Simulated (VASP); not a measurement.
**ZnCdTeSe (space group R3m): computed properties**

Method: LDA (Ceperley-Alder, Perdew-Zunger), VASP's LDA PAW potentials (set 64) (plane waves; VASP).

```
Item                                                                                                        Result
----------------------------------  ------------------------------------------------------------------------------
space group                                                                                              R3m (160)
cell                                a = 4.2180 Å, b = 4.2180 Å, c = 21.0561 Å, α = 90.00°, β = 90.00°, γ = 120.00°
volume per atom                                                                                      27.04 Å³/atom
band gap (over mesh and band path)                                        none (metal, semimetal or under 0.01 eV)
density                                                                                                 5.90 g/cm³
```

```cif
data_CdSeTeZn
_chemical_formula_sum 'Zn1 Cd1 Te1 Se1'
_space_group_name_H-M_alt 'P 1'
_space_group_IT_number 1
_cell_length_a 7.42917
_cell_length_b 7.42917
_cell_length_c 7.42917
_cell_angle_alpha 32.984
_cell_angle_beta 32.984
_cell_angle_gamma 32.984
loop_
_space_group_symop_operation_xyz
  'x, y, z'
loop_
_atom_site_label
_atom_site_type_symbol
_atom_site_fract_x
_atom_site_fract_y
_atom_site_fract_z
_atom_site_occupancy
Zn1 Zn 0.63040 0.63040 0.63040 1
Cd1 Cd 0.11755 0.11755 0.11755 1
Te1 Te 0.50744 0.50744 0.50744 1
Se1 Se 0.99459 0.99459 0.99459 1
```

LDA underestimates band gaps and can close them altogether, so the missing gap doesn't show that this II-VI compound is a metal. Spin-orbit coupling is left out, though it shifts the bands of the heavy elements here.

The structure comes from a computed database's ZnCdTeSe entry (R3m); how it stands against other phases isn't given here. It is an ordered model cell, with Zn and Cd in alternate layers along the hexagonal c axis, and likewise Te and Se. A disordered alloy of the same composition can have a different gap. It was relaxed first, which changed the volume by -9 %. Symmetry was kept, so distortions that lower it aren't found.
